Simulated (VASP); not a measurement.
These are PBE GGA, VASP's PBE PAW potentials (set 64) (plane waves; VASP) values and carry that method's errors.

VASP ran on this input.

POSCAR:
```
ZnCu2GeS4
1
   -2.5838840000     2.5838840000     5.1758630000
    2.5838840000    -2.5838840000     5.1758630000
    2.5838840000     2.5838840000    -5.1758630000
Cu Zn Ge S
2 1 1 4
Direct
  0.0052960000  -0.0057080000  -0.0073490000
  0.7554160000   0.2560230000   0.5108490000
  0.2517330000   0.7509070000   0.5000120000
  0.4971950000   0.4874550000  -0.0069570000
  0.6212020000   0.6236240000   0.5087570000
  0.1180650000   0.1231320000   0.4926880000
  0.3709450000   0.8950580000   0.0043960000
  0.8801490000   0.3695090000   0.9976040000
```

File KPOINTS:
```
Regular mesh
0
gamma
  5 5 5
0 0 0
```

**INCAR**
```
# general
SYSTEM  = ZnCu2GeS4
PREC    = Accurate
ENCUT   = 300
LREAL   = .False.
LASPH   = .True.

# electronic loop
EDIFF   = 1E-6   # SCF stop (eV)
NELM    = 100
ALGO    = Normal
LMAXMIX = 4

# smearing
ISMEAR  = -1   # Fermi-Dirac
SIGMA   = 0.05   # width (eV)

# functional
GGA     = PE   # PBE

# ions
ISIF    = 2

# output
LWAVE   = .False.
LCHARG  = .False.
```

POTCAR, in this order: Cu Zn Ge_d S (PBE.64 set). Program: vasp_std.

The resulting files:

File OUTCAR:
```
 ion  position               nearest neighbor table
   1  0.005  0.994  0.993-   7 2.15   8 2.23   5 2.26   6 2.27
   2  0.755  0.256  0.511-   8 2.20   5 2.20   6 2.22   7 2.23
   3  0.252  0.751  0.500-   5 2.18   7 2.23   6 2.24   8 2.25
   4  0.497  0.487  0.993-   6 2.22   8 2.27   5 2.30   7 2.40
   5  0.621  0.624  0.509-   3 2.18   2 2.20   1 2.26   4 2.30
   6  0.118  0.123  0.493-   4 2.22   2 2.22   3 2.24   1 2.27
   7  0.371  0.895  0.004-   1 2.15   3 2.23   2 2.23   4 2.40
   8  0.880  0.370  0.998-   2 2.20   1 2.23   3 2.25   4 2.27
  LATTYP: Found a body centered tetragonal cell.
 ALAT       =     5.1677680000
 C/A-ratio  =     2.0031328806
 Subroutine PRICEL returns:
 Original cell was already a primitive cell.
 Subroutine GETGRP returns: Found  1 space group operations
The static configuration has the point symmetry C_1 .
The dynamic configuration has the point symmetry C_1 .
 Subroutine INISYM returns: Found  1 space group operations
 Subroutine IBZKPT returns following result:
 Found     63 irreducible k-points:

 Following reciprocal coordinates:
            Coordinates               Weight
  0.000000  0.000000  0.000000      1.000000
  0.200000  0.000000  0.000000      2.000000
  0.000000  0.200000  0.000000      2.000000
  0.000000  0.200000 -0.200000      2.000000
  0.200000  0.000000 -0.200000      2.000000
  0.400000  0.000000  0.000000      2.000000
  0.000000  0.400000  0.000000      2.000000
  0.000000  0.400000 -0.400000      2.000000
  0.400000  0.000000 -0.400000      2.000000
  0.200000  0.200000  0.000000      2.000000
  0.000000  0.400000 -0.200000      2.000000
  0.200000  0.200000 -0.400000      2.000000
  0.400000  0.000000 -0.200000      2.000000
  0.400000  0.200000  0.000000      2.000000
  0.000000 -0.400000 -0.200000      2.000000
  0.200000  0.400000  0.400000      2.000000
 -0.400000  0.000000 -0.400000      2.000000
 -0.400000 -0.200000 -0.400000      2.000000
  0.000000  0.400000  0.400000      2.000000
 -0.200000 -0.400000  0.000000      2.000000
  0.400000  0.000000  0.200000      2.000000
 -0.400000  0.200000  0.000000      2.000000
  0.000000 -0.200000 -0.200000      2.000000
  0.200000 -0.400000  0.200000      2.000000
 -0.200000  0.000000  0.400000      2.000000
  0.400000 -0.200000 -0.200000      2.000000
  0.000000  0.200000 -0.400000      2.000000
 -0.200000  0.400000  0.000000      2.000000
  0.200000  0.000000  0.200000      2.000000
 -0.200000  0.200000  0.000000      2.000000
  0.000000  0.000000 -0.200000      2.000000
  0.400000  0.400000  0.000000      2.000000
  0.000000 -0.200000 -0.400000      2.000000
  0.400000  0.400000  0.200000      2.000000
 -0.200000  0.000000 -0.400000      2.000000
 -0.400000  0.400000  0.000000      2.000000
  0.000000  0.000000 -0.400000      2.000000
  0.200000  0.200000  0.200000      2.000000
 -0.200000 -0.400000 -0.200000      2.000000
  0.200000  0.200000  0.400000      2.000000
   k-points           NKPTS =     63   k-points in BZ     NKDIM =     63   number of bands    NBANDS=     43
   number of dos      NEDOS =    301   number of ions     NIONS =      8
   total plane-waves  NPLWV =  46656
   dimension x,y,z NGX =    36 NGY =   36 NGZ =   36
   dimension x,y,z NGXF=    72 NGYF=   72 NGZF=   72
   ions per type =               2   1   1   4
   PREC   = accura    normal or accurate (medium, high low for compatibility)
   ISTART =      0    job   : 0-new  1-cont  2-samecut
   ICHARG =      2    charge: 1-file 2-atom 10-const
   ISPIN  =      1    spin polarized calculation?
   LNONCOLLINEAR =      F non collinear calculations
   LSORBIT =      F    spin-orbit coupling
...
```

### OSZICAR
```
       N       E                     dE             d eps       ncg     rms          rms(c)
DAV:   1     0.598080703511E+03    0.59808E+03   -0.23580E+04  6187   0.198E+03
DAV:   2     0.705957997208E+02   -0.52748E+03   -0.51157E+03  5426   0.548E+02
DAV:   3    -0.284653833644E+02   -0.99061E+02   -0.97307E+02  6809   0.184E+02
DAV:   4    -0.350396288961E+02   -0.65742E+01   -0.65150E+01  7012   0.532E+01
DAV:   5    -0.353396580123E+02   -0.30003E+00   -0.29958E+00  7988   0.114E+01    0.211E+01
DAV:   6    -0.354372380598E+02   -0.97580E-01   -0.53859E+01  7910   0.118E+02    0.151E+01
DAV:   7    -0.322914519998E+02    0.31458E+01   -0.14442E+01  6916   0.102E+02    0.975E+00
DAV:   8    -0.328024718088E+02   -0.51102E+00   -0.73666E+00  8300   0.336E+01    0.531E+00
DAV:   9    -0.325281813957E+02    0.27429E+00   -0.25164E+00  7348   0.285E+01    0.936E-01
DAV:  10    -0.325279801663E+02    0.20123E-03   -0.17492E-01  8236   0.650E+00    0.335E-01
DAV:  11    -0.325291055255E+02   -0.11254E-02   -0.19473E-02  8812   0.204E+00    0.226E-01
DAV:  12    -0.325293260836E+02   -0.22056E-03   -0.40203E-03  8420   0.145E+00    0.104E-01
DAV:  13    -0.325294912520E+02   -0.16517E-03   -0.91778E-04  8044   0.445E-01    0.815E-02
DAV:  14    -0.325294360159E+02    0.55236E-04   -0.65466E-04  7956   0.527E-01    0.386E-02
DAV:  15    -0.325294437691E+02   -0.77533E-05   -0.16667E-04  8468   0.195E-01    0.147E-02
DAV:  16    -0.325294450681E+02   -0.12990E-05   -0.26122E-05  8252   0.836E-02    0.762E-03
DAV:  17    -0.325294461019E+02   -0.10338E-05   -0.69604E-06  6004   0.282E-02    0.261E-03
DAV:  18    -0.325294461007E+02    0.12333E-08   -0.39795E-07  3276   0.111E-02
   1 F= -.32529446E+02 E0= -.32529413E+02  d E =-.667591E-04
```

### OUTCAR
```
------------------------ aborting loop because EDIFF is reached ----------------------------------------
  FORCE on cell =-STRESS in cart. coord.  units (eV):
  Direction    XX          YY          ZZ          XY          YZ          ZX
  --------------------------------------------------------------------------------------
  Total        7.6745545      7.7828144      7.2043196     -0.3164326      1.1546796     -0.7310442
  in kB       88.9559430     90.2107863     83.5054392     -3.6677779     13.3839184     -8.4735508
  external PRESSURE =      87.5573895 kB  Pullay stress =       0.0000000 kB
  volume of cell :      138.23
      direct lattice vectors                 reciprocal lattice vectors
    -2.583884000  2.583884000  5.175863000     0.000000000  0.193507139  0.096602248
     2.583884000 -2.583884000  5.175863000     0.193507139  0.000000000  0.096602248
     2.583884000  2.583884000 -5.175863000     0.193507139  0.193507139  0.000000000
  FREE ENERGIE OF THE ION-ELECTRON SYSTEM (eV)
  ---------------------------------------------------
  free  energy   TOTEN  =       -32.5294461007 eV

  energy  without entropy=      -32.5293793417  energy(sigma->0) =      -32.52941272
```
(Selected blocks of OUTCAR.)

At this cut-off the stress carries a Pulay error, which pulls relaxed volumes low.

The structure was generated: ZnCu2GeS4 was put into an ordered model structure, which need not be its known phase. The cell was not relaxed at this level, atoms are displaced from their ideal sites.
